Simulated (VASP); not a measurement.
HfO2 (fluorite): the PBEsol mean ε∞ (DFPT) against the volume, with the cell scaled uniformly; PBEsol's own equilibrium is at 10.548 Å³/atom. VASP (PAW), 520 eV cut-off, 9×9×9 Γ-centred mesh, Gaussian smearing of 0.010 eV, potentials Hf_pv O.  Fit the value as a straight line in ln V.

```
V (Å³/atom)  PBEsol mean ε∞ (DFPT)
-----------  ---------------------
9.599                         5.29
9.915                         5.29
10.232                        5.30
10.548                        5.31
10.864                        5.33
11.181                        5.36
```

Task: Fit the rows as the text says and predict the value at 9.282.

Result: The slope against ln V is 0.45. The line misses the rows by up to 0.01 and gives 5.26 at 9.282. The run gave 5.30, +0.04 from the line.

Left out are failed runs and those whose mesh is unfit for this quantity.

The compound is HfO2 in the fluorite structure, the high-temperature cubic form, which is unstable at 0 K; the monoclinic form is the stable one.
